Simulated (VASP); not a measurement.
# Nd2SeO2: phonons from a supercell, part 3 of 5

Aim: the phonon dispersion and thermal properties of Nd2SeO2. The start is a cell from a database of measured crystal structures.

VASP 6.6.1; LDA, 4f electrons in the core; plane waves and PAW (Nd_3, Se, O).

Still holding for the runs below: The data set Nd_3 holds the 4f electrons frozen in the core, so no f bands or f moments appear.

So far. Step 2 (Relax the host): The run ended after 10 ionic steps, 0.041 eV below its first step, once forces and stress met EDIFFG = -0.02. Step 3 (Tight relaxation): The run ended after 4 ionic steps, 0.000 eV below its first step, once forces and stress met EDIFFG = -0.002. The relaxed cell has a = 3.935, c = 6.922 Å (conventional setting).

## Step 4: Born charges and dielectric tensor

In a polar insulator long-range dipole fields split longitudinal from transverse optical modes; these two tensors supply that term.

File INCAR:

```
SYSTEM = Nd2SeO2
PREC = Accurate
ENCUT = 480
EDIFF = 1E-08
NELM = 120
ISMEAR = 0
SIGMA = 0.05
LREAL = .FALSE.
ALGO = Normal
GGA = CA
NBANDS = 26
LWAVE = .FALSE.
LCHARG = .FALSE.
KPAR = 4
LEPSILON = .TRUE.
```

File POSCAR:

```
Nd2SeO2
1.0
    3.9347033629      0.0000000000      0.0000000000
   -1.9673516814      3.4075530686      0.0000000000
    0.0000000000      0.0000000000      6.9224802856
Nd Se O
2 1 2
Direct
    0.6666666667      0.3333333333      0.7121977941
    0.3333333333      0.6666666667      0.2878022059
    0.0000000000      0.0000000000      0.0000000000
    0.6666666667      0.3333333333      0.3739422070
    0.3333333333      0.6666666667      0.6260577930
```

File KPOINTS:

```
Automatic mesh
0
Gamma
8 8 4
0 0 0
```

Potentials, in the order of the species: Nd_3, Se and O (PBE family, release 64).

Launch:

```
$ mpirun -np 4 vasp_std
```

What it wrote:

```text
[... set-up lines as in an earlier step ...]
 entering main loop
       N       E                     dE             d eps       ncg     rms          rms(c)
DAV:   1     0.301080258823E+03    0.30108E+03   -0.19626E+04  1820   0.138E+03
DAV:   2    -0.228640989312E+02   -0.32394E+03   -0.31684E+03  2118   0.341E+02
DAV:   3    -0.458223251386E+02   -0.22958E+02   -0.22873E+02  2634   0.881E+01
DAV:   4    -0.467880184428E+02   -0.96569E+00   -0.96458E+00  2752   0.147E+01
DAV:   5    -0.468050134342E+02   -0.16995E-01   -0.16992E-01  2602   0.173E+00    0.153E+01
DAV:   6    -0.421171005766E+02    0.46879E+01   -0.26569E+01  2022   0.300E+01    0.819E+00
DAV:   7    -0.420182911476E+02    0.98809E-01   -0.29444E+00  2352   0.103E+01    0.437E+00
DAV:   8    -0.419359163683E+02    0.82375E-01   -0.59358E-01  2130   0.465E+00    0.116E+00
DAV:   9    -0.419143211943E+02    0.21595E-01   -0.16060E-01  2734   0.251E+00    0.347E-01
DAV:  10    -0.419148755886E+02   -0.55439E-03   -0.21883E-02  2126   0.897E-01    0.130E-01
DAV:  11    -0.419149940630E+02   -0.11847E-03   -0.13240E-03  2648   0.203E-01    0.105E-01
DAV:  12    -0.419148708851E+02    0.12318E-03   -0.11997E-03  2888   0.241E-01    0.221E-02
DAV:  13    -0.419148703529E+02    0.53225E-06   -0.12385E-04  2116   0.662E-02    0.117E-02
DAV:  14    -0.419148698982E+02    0.45466E-06   -0.17138E-05  2454   0.221E-02    0.429E-03
DAV:  15    -0.419148705949E+02   -0.69668E-06   -0.33061E-06  2408   0.107E-02    0.552E-03
DAV:  16    -0.419148699645E+02    0.63038E-06   -0.35519E-06  2610   0.117E-02    0.563E-04
DAV:  17    -0.419148700055E+02   -0.41009E-07   -0.38408E-07  2168   0.331E-03    0.827E-04
DAV:  18    -0.419148699991E+02    0.64360E-08   -0.29410E-08  1856   0.117E-03
   1 F= -.41914870E+02 E0= -.41914870E+02  d E =-.102789E-18
 Linear response reoptimize wavefunctions to high precision
DAV:   1    -0.419148699987E+02    0.37471E-09   -0.49996E-09  1606   0.488E-04
DAV:   2    -0.419148699988E+02   -0.83674E-10   -0.80808E-10  1088   0.185E-04
 Linear response G [H, r] |phi>, progress :
  Direction:   1
       N       E                     dE             d eps       ncg     rms
RMM:   1    -0.150327745398E+03   -0.15033E+03    0.19859E+03  3908   0.183E+02
RMM:   2    -0.144632675022E+03    0.56951E+01   -0.71681E+01  3476   0.388E+01
RMM:   3    -0.147261793891E+03   -0.26291E+01   -0.15181E+01  4112   0.113E+01
RMM:   4    -0.147717796124E+03   -0.45600E+00   -0.24164E+00  4359   0.469E+00
RMM:   5    -0.147805106210E+03   -0.87310E-01   -0.47390E-01  4450   0.186E+00
RMM:   6    -0.147819333938E+03   -0.14228E-01   -0.11702E-01  4487   0.876E-01
RMM:   7    -0.147822955829E+03   -0.36219E-02   -0.29889E-02  4613   0.437E-01
RMM:   8    -0.147823971301E+03   -0.10155E-02   -0.91453E-03  4743   0.242E-01
RMM:   9    -0.147824290712E+03   -0.31941E-03   -0.68092E-03  4732   0.138E-01
RMM:  10    -0.147824422838E+03   -0.13213E-03   -0.36481E-03  4784   0.853E-02
RMM:  11    -0.147824477543E+03   -0.54705E-04   -0.20853E-03  4727   0.552E-02
RMM:  12    -0.147824506642E+03   -0.29099E-04   -0.13398E-03  4670   0.381E-02
RMM:  13    -0.147824516443E+03   -0.98012E-05   -0.72913E-04  4591   0.278E-02
RMM:  14    -0.147824524661E+03   -0.82176E-05   -0.91935E-04  4555   0.214E-02
RMM:  15    -0.147824526659E+03   -0.19981E-05   -0.42855E-04  4541   0.173E-02
RMM:  16    -0.147824529724E+03   -0.30649E-05   -0.71737E-04  4459   0.147E-02
RMM:  17    -0.147824530123E+03   -0.39899E-06   -0.34349E-04  4340   0.129E-02
RMM:  18    -0.147824531421E+03   -0.12985E-05   -0.61236E-04  4294   0.117E-02
RMM:  19    -0.147824531437E+03   -0.16144E-07   -0.34948E-04  4243   0.108E-02
RMM:  20    -0.147824531837E+03   -0.39913E-06   -0.54152E-04  4156   0.103E-02
RMM:  21    -0.147824531832E+03    0.42950E-08   -0.42815E-04  4097   0.988E-03
RMM:  22    -0.147824531749E+03    0.83531E-07   -0.39162E-04  4057   0.962E-03
RMM:  23    -0.147824531775E+03   -0.25881E-07   -0.31051E-04  4018   0.942E-03
 Linear response G [H, r] |phi>, progress :
  Direction:   2
       N       E                     dE             d eps       ncg     rms
RMM:   1    -0.150253105215E+03   -0.15025E+03    0.19779E+03  3902   0.182E+02
RMM:   2    -0.144548538995E+03    0.57046E+01   -0.75482E+01  3466   0.394E+01
RMM:   3    -0.147242110840E+03   -0.26936E+01   -0.16375E+01  4188   0.116E+01
RMM:   4    -0.147695525297E+03   -0.45341E+00   -0.24715E+00  4505   0.473E+00
RMM:   5    -0.147783902526E+03   -0.88377E-01   -0.48111E-01  4530   0.186E+00
RMM:   6    -0.147798419984E+03   -0.14517E-01   -0.11823E-01  4612   0.879E-01
RMM:   7    -0.147802120222E+03   -0.37002E-02   -0.41499E-02  4669   0.442E-01
RMM:   8    -0.147803137154E+03   -0.10169E-02   -0.11755E-02  4816   0.248E-01
RMM:   9    -0.147803489776E+03   -0.35262E-03   -0.81025E-03  4822   0.143E-01
RMM:  10    -0.147803627612E+03   -0.13784E-03   -0.31744E-03  4872   0.880E-02
RMM:  11    -0.147803687454E+03   -0.59842E-04   -0.13697E-04  4782   0.575E-02
RMM:  12    -0.147803713399E+03   -0.25945E-04   -0.56844E-04  4717   0.397E-02
RMM:  13    -0.147803727084E+03   -0.13685E-04   -0.44304E-04  4634   0.289E-02
RMM:  14    -0.147803733164E+03   -0.60803E-05   -0.57904E-04  4597   0.220E-02
RMM:  15    -0.147803737679E+03   -0.45149E-05   -0.15986E-04  4539   0.175E-02
RMM:  16    -0.147803736054E+03    0.16258E-05   -0.44182E-04  4448   0.146E-02
RMM:  17    -0.147803738000E+03   -0.19469E-05   -0.17412E-04  4379   0.126E-02
RMM:  18    -0.147803737040E+03    0.96090E-06   -0.48310E-04  4268   0.112E-02
RMM:  19    -0.147803738751E+03   -0.17119E-05   -0.11013E-04  4209   0.103E-02
RMM:  20    -0.147803740845E+03   -0.20932E-05   -0.21474E-04  4120   0.962E-03
RMM:  21    -0.147803743530E+03   -0.26850E-05    0.38289E-05  4066   0.918E-03
RMM:  22    -0.147803747333E+03   -0.38034E-05   -0.23580E-04  4002   0.887E-03
RMM:  23    -0.147803749292E+03   -0.19591E-05   -0.10397E-04  3959   0.867E-03
RMM:  24    -0.147803748638E+03    0.65390E-06   -0.30848E-04  3950   0.852E-03
 Linear response G [H, r] |phi>, progress :
  Direction:   3
       N       E                     dE             d eps       ncg     rms
RMM:   1    -0.149934658201E+03   -0.14993E+03    0.19988E+03  3761   0.177E+02
RMM:   2    -0.145202477022E+03    0.47322E+01   -0.70221E+01  3388   0.382E+01
RMM:   3    -0.147736261308E+03   -0.25338E+01   -0.16303E+01  4102   0.109E+01
RMM:   4    -0.148122972419E+03   -0.38671E+00   -0.25517E+00  4402   0.450E+00
RMM:   5    -0.148206972572E+03   -0.84000E-01   -0.58109E-01  4392   0.186E+00
RMM:   6    -0.148222978179E+03   -0.16006E-01   -0.15785E-01  4507   0.886E-01
[...]
RMM:  17    -0.136920661227E+01    0.88270E-09   -0.15176E-06  2560   0.690E-04
 change of polarisation eV/A/(eV/A) component  2 :    -0.330     2.738    -0.055
 dielectric tensor                  component  2 :    -0.644     6.339    -0.108
 Linear response to external field (no local field effect), progress :
  Direction:   3
       N       E                     dE             d eps       ncg     rms          rms(c)
RMM:   1    -0.129464000180E+01   -0.12946E+01   -0.50378E+00  4012   0.530E+00
RMM:   2    -0.137700944715E+01   -0.82369E-01   -0.21582E-01  4035   0.131E+00
RMM:   3    -0.138967973287E+01   -0.12670E-01   -0.69112E-02  4311   0.499E-01
RMM:   4    -0.139188517983E+01   -0.22054E-02   -0.82630E-03  4394   0.170E-01
RMM:   5    -0.139218594003E+01   -0.30076E-03   -0.16356E-03  4411   0.698E-02
RMM:   6    -0.139225035908E+01   -0.64419E-04   -0.27316E-04  4348   0.271E-02
RMM:   7    -0.139225860712E+01   -0.82480E-05   -0.93763E-05  4417   0.117E-02
RMM:   8    -0.139226023842E+01   -0.16313E-05   -0.11065E-04  4346   0.539E-03
RMM:   9    -0.139226073671E+01   -0.49829E-06   -0.77144E-05  4283   0.268E-03
RMM:  10    -0.139226082479E+01   -0.88083E-07   -0.35697E-05  4215   0.152E-03
RMM:  11    -0.139226086963E+01   -0.44840E-07   -0.16761E-05  4086   0.102E-03
RMM:  12    -0.139226087906E+01   -0.94281E-08   -0.96432E-06  3712   0.794E-04
RMM:  13    -0.139226088382E+01   -0.47631E-08   -0.42531E-06  3277   0.688E-04
RMM:  14    -0.139226088528E+01   -0.14570E-08   -0.36772E-06  2879   0.642E-04
RMM:  15    -0.139226088681E+01   -0.15257E-08   -0.18085E-06  2631   0.616E-04
RMM:  16    -0.139226088707E+01   -0.26527E-09   -0.10901E-06  2494   0.605E-04
RMM:  17    -0.139226088746E+01   -0.39336E-09   -0.84564E-07  2426   0.597E-04
 change of polarisation eV/A/(eV/A) component  3 :     0.139    -0.055     2.785
 dielectric tensor                  component  3 :     0.272    -0.108     6.429
 Linear response to external field, progress :
  Direction:   1
       N       E                     dE             d eps       ncg     rms          rms(c)
RMM:   1    -0.127760016422E+01   -0.12776E+01   -0.49998E+00  9067   0.529E+00
RMM:   2    -0.134268759018E+01   -0.65087E-01   -0.19330E-01  9082   0.133E+00    0.167E+00
RMM:   3    -0.127818410672E+01    0.64503E-01   -0.11203E-01  7465   0.144E+00    0.897E-01
RMM:   4    -0.129953009654E+01   -0.21346E-01   -0.80146E-02  7850   0.135E+00    0.202E-01
RMM:   5    -0.131505795533E+01   -0.15528E-01   -0.17551E-02  9370   0.446E-01    0.420E-02
RMM:   6    -0.131738229242E+01   -0.23243E-02   -0.36698E-03  9690   0.174E-01    0.379E-02
RMM:   7    -0.131835418640E+01   -0.97189E-03   -0.58744E-04  9667   0.779E-02    0.184E-02
RMM:   8    -0.131852025357E+01   -0.16607E-03   -0.35396E-04  9913   0.418E-02    0.273E-03
RMM:   9    -0.131843635451E+01    0.83899E-04   -0.18514E-04 10113   0.191E-02    0.342E-03
RMM:  10    -0.131851211077E+01   -0.75756E-04   -0.13274E-04 10368   0.908E-03    0.108E-03
RMM:  11    -0.131851827651E+01   -0.61657E-05   -0.66392E-05 10486   0.431E-03    0.866E-04
RMM:  12    -0.131853159951E+01   -0.13323E-04   -0.33359E-05 10202   0.239E-03    0.133E-04
RMM:  13    -0.131853727756E+01   -0.56781E-05   -0.19606E-05 10430   0.144E-03    0.645E-05
RMM:  14    -0.131853605116E+01    0.12264E-05   -0.10707E-05  9905   0.965E-04    0.807E-05
RMM:  15    -0.131853623745E+01   -0.18629E-06   -0.62297E-06  9234   0.774E-04    0.629E-05
RMM:  16    -0.131853725145E+01   -0.10140E-05   -0.37847E-06  8334   0.685E-04    0.321E-05
RMM:  17    -0.131853773794E+01   -0.48649E-06   -0.30081E-06  7816   0.647E-04    0.360E-06
 change of polarisation eV/A/(eV/A) component  1 :     2.494    -0.183     0.054
 dielectric tensor                  component  1 :     5.863    -0.357     0.106
 Linear response to external field, progress :
  Direction:   2
       N       E                     dE             d eps       ncg     rms          rms(c)
RMM:   1    -0.127793293190E+01   -0.12779E+01   -0.50031E+00  9160   0.529E+00
RMM:   2    -0.134273707591E+01   -0.64804E-01   -0.19335E-01  9329   0.134E+00    0.167E+00
RMM:   3    -0.127831800569E+01    0.64419E-01   -0.11398E-01  7585   0.144E+00    0.897E-01
RMM:   4    -0.129958495938E+01   -0.21267E-01   -0.80073E-02  7908   0.134E+00    0.203E-01
RMM:   5    -0.131513817440E+01   -0.15553E-01   -0.17110E-02  9539   0.443E-01    0.418E-02
RMM:   6    -0.131735025610E+01   -0.22121E-02   -0.36521E-03  9938   0.174E-01    0.379E-02
RMM:   7    -0.131830032156E+01   -0.95007E-03   -0.54598E-04  9942   0.767E-02    0.203E-02
RMM:   8    -0.131863722234E+01   -0.33690E-03   -0.41596E-04 10072   0.411E-02    0.437E-03
RMM:   9    -0.131845763490E+01    0.17959E-03   -0.18913E-04 10361   0.189E-02    0.324E-03
RMM:  10    -0.131850560750E+01   -0.47973E-04   -0.11275E-04 10448   0.927E-03    0.103E-03
RMM:  11    -0.131853074860E+01   -0.25141E-04   -0.59507E-05 10629   0.467E-03    0.449E-04
RMM:  12    -0.131852960196E+01    0.11466E-05   -0.29823E-05 10700   0.243E-03    0.505E-04
RMM:  13    -0.131853570576E+01   -0.61038E-05   -0.16039E-05 10626   0.151E-03    0.209E-04
RMM:  14    -0.131853935985E+01   -0.36541E-05   -0.10311E-05 10382   0.105E-03    0.447E-05
RMM:  15    -0.131853836102E+01    0.99883E-06   -0.64038E-06 10227   0.816E-04    0.710E-05
RMM:  16    -0.131853891510E+01   -0.55408E-06   -0.46816E-06  9112   0.709E-04    0.217E-05
RMM:  17    -0.131853881423E+01    0.10086E-06   -0.33577E-06  8014   0.648E-04    0.823E-06
 change of polarisation eV/A/(eV/A) component  2 :    -0.183     2.494     0.000
 dielectric tensor                  component  2 :    -0.358     5.863     0.000
 Linear response to external field, progress :
  Direction:   3
       N       E                     dE             d eps       ncg     rms          rms(c)
RMM:   1    -0.129464000180E+01   -0.12946E+01   -0.50378E+00  4012   0.530E+00
RMM:   2    -0.137700962688E+01   -0.82370E-01   -0.21582E-01  4035   0.131E+00    0.178E+00
RMM:   3    -0.126966805515E+01    0.10734E+00   -0.19586E-01  3640   0.157E+00    0.895E-01
RMM:   4    -0.128248193249E+01   -0.12814E-01   -0.84033E-02  3780   0.117E+00    0.307E-01
RMM:   5    -0.129868874477E+01   -0.16207E-01   -0.12492E-02  4051   0.453E-01    0.124E-01
RMM:   6    -0.130531638852E+01   -0.66276E-02   -0.25859E-03  4229   0.199E-01    0.528E-02
RMM:   7    -0.130749939737E+01   -0.21830E-02   -0.27274E-04  4270   0.957E-02    0.142E-02
RMM:   8    -0.130739063171E+01    0.10877E-03    0.10833E-04  4407   0.395E-02    0.822E-03
RMM:   9    -0.130766598346E+01   -0.27535E-03    0.23002E-05  4464   0.200E-02    0.221E-03
RMM:  10    -0.130759706311E+01    0.68920E-04    0.14189E-04  4543   0.103E-02    0.170E-03
RMM:  11    -0.130764227638E+01   -0.45213E-04    0.16899E-06  4514   0.544E-03    0.208E-04
RMM:  12    -0.130763601253E+01    0.62638E-05    0.89379E-05  4674   0.293E-03    0.319E-04
RMM:  13    -0.130764224081E+01   -0.62283E-05    0.25172E-05  4578   0.165E-03    0.200E-04
RMM:  14    -0.130764403563E+01   -0.17948E-05    0.30367E-05  4559   0.111E-03    0.327E-04
RMM:  15    -0.130764870527E+01   -0.46696E-05    0.10953E-05  4377   0.837E-04    0.279E-04
RMM:  16    -0.130764972906E+01   -0.10238E-05    0.14112E-05  4248   0.701E-04    0.273E-04
RMM:  17    -0.130765052609E+01   -0.79703E-06    0.65501E-06  3912   0.645E-04    0.209E-04
RMM:  18    -0.130765098930E+01   -0.46321E-06    0.88447E-06  3729   0.606E-04    0.172E-04
RMM:  19    -0.130765194086E+01   -0.95156E-06    0.10219E-05  3637   0.626E-04    0.820E-05
RMM:  20    -0.130765286347E+01   -0.92261E-06    0.11107E-05  3342   0.589E-04    0.320E-05
RMM:  21    -0.130765376927E+01   -0.90581E-06    0.67323E-06  2632   0.562E-04    0.190E-05
RMM:  22    -0.130765291298E+01    0.85629E-06    0.69846E-06  2445   0.559E-04    0.177E-05
RMM:  23    -0.130765343835E+01   -0.52537E-06    0.76695E-06  2794   0.566E-04    0.669E-06
 change of polarisation eV/A/(eV/A) component  3 :     0.133    -0.054     2.480
 dielectric tensor                  component  3 :     0.259    -0.105     5.836
 Born effective charges drift removed
```

The job ended after 10 min (4 MPI ranks of Intel Xeon Platinum 8488C (Sapphire Rapids), shared host; peak memory 1.9 GiB).

From OUTCAR (step 4):

```text
  LATTYP: Found a hexagonal cell.
 ALAT       =     3.9347033629
 C/A-ratio  =     1.7593398148

The static configuration has the point symmetry D_3d.

 Found     35 irreducible k-points:

   ENCUT  =  480.0 eV  35.28 Ry    5.94 a.u.   7.03  7.03 12.37*2*pi/ulx,y,z

   NELECT =      40.0000    total number of electrons

  Total       -0.0047279     -0.0047279     -0.0109148     -0.0000000      0.0000000      0.0000000
  in kB       -0.0816142     -0.0816142     -0.1884131     -0.0000000      0.0000000      0.0000000
  external PRESSURE =      -0.1172138 kB  Pullay stress =       0.0000000 kB

  energy-cutoff  :      480.00
  volume of cell :       92.81
      direct lattice vectors                 reciprocal lattice vectors
     3.934703363  0.000000000  0.000000000     0.254148765  0.146732858  0.000000000
    -1.967351681  3.407553069  0.000000000     0.000000000  0.293465716  0.000000000
     0.000000000  0.000000000  6.922480286     0.000000000  0.000000000  0.144456894

 POSITION                                       TOTAL-FORCE (eV/Angst)
 -----------------------------------------------------------------------------------
      1.96735      1.13585      4.93018         0.000000     -0.000000      0.000446
     -0.00000      2.27170      1.99231        -0.000000      0.000000     -0.000446
      0.00000      0.00000      0.00000         0.000000     -0.000000      0.000000
      1.96735      1.13585      2.58861         0.000000      0.000000     -0.001418
     -0.00000      2.27170      4.33387        -0.000000     -0.000000      0.001418
 -----------------------------------------------------------------------------------
    total drift:                                0.000000     -0.000000      0.000000

 MACROSCOPIC STATIC DIELECTRIC TENSOR (including local field effects in DFT)
 ------------------------------------------------------
           5.862862     0.000000     0.000000
           0.000000     5.862862     0.000000
          -0.000000     0.000000     5.835709
 ------------------------------------------------------

 PIEZOELECTRIC TENSOR (including local field effects)  for field in x, y, z        (C/m^2)
          XX          YY          ZZ          XY          YZ          ZX
  --------------------------------------------------------------------------------
  x     0.00000     0.00000     0.00000     0.00000     0.00000     0.00000
  y     0.00000     0.00000     0.00000     0.00000     0.00000     0.00000
  z     0.00000     0.00000     0.00000     0.00000     0.00000     0.00000

 BORN EFFECTIVE CHARGES (including local field effects) (in |e|, cummulative output)
 ---------------------------------------------------------------------------------
 ion    1
    1     3.84557     0.00000     0.00000
    2     0.00000     3.84557     0.00000
    3    -0.00000     0.00000     4.16464
 ion    2
    1     3.84557     0.00000     0.00000
    2     0.00000     3.84557     0.00000
    3    -0.00000     0.00000     4.16464
 ion    3
    1    -2.10578    -0.00000     0.00000
    2    -0.00000    -2.10578     0.00000
    3    -0.00000     0.00000    -2.33904
 ion    4
    1    -2.79268    -0.00000     0.00000
    2    -0.00000    -2.79268     0.00000
    3    -0.00000     0.00000    -2.99512
 ion    5
    1    -2.79268    -0.00000     0.00000
    2    -0.00000    -2.79268     0.00000
    3    -0.00000     0.00000    -2.99512

[... 4 parts as in an earlier step ...]

[... 2 further parts left out ...]
```

Energies printed during the response cycles are not total energies of the cell.

This step gave:

| Quantity | Value |
| --- | --- |
| Fermi energy | 3.527 eV |
| pressure | -0.01172 GPa |

Electronic dielectric tensor with local fields:

```
5.86 0.00 0.00
0.00 5.86 0.00
0.00 0.00 5.84
```

Born effective charge (e), principal values of the symmetric part by kind of site:

| atom | atoms with these values | low | middle | high | mean |
| --- | --- | --- | --- | --- | --- |
| Nd1 | 2 | 3.85 | 3.85 | 4.16 | 3.95 |
| Se3 | 1 | -2.34 | -2.11 | -2.11 | -2.18 |
| O4 | 2 | -3.00 | -2.79 | -2.79 | -2.86 |

In full for O4:

```
-2.79  0.00  0.00
 0.00 -2.79  0.00
 0.00  0.00 -3.00
```

[end of part 3 of 5]

[Lines on the potential files, build, host, timing and source positions are cut from VASP's logs without a mark.]

[Logs are printed without paths, hosts, clocks, repeated set-up lines and the standing remarks that a program may print on its own settings, such as how far it seeks lower states.]

[Hosts, paths, dates, database ids (printed as entryN), source tags and the programs' standing remarks are cut or masked in the printed files.]

[Runs that stopped without an error message from VASP are left out.]
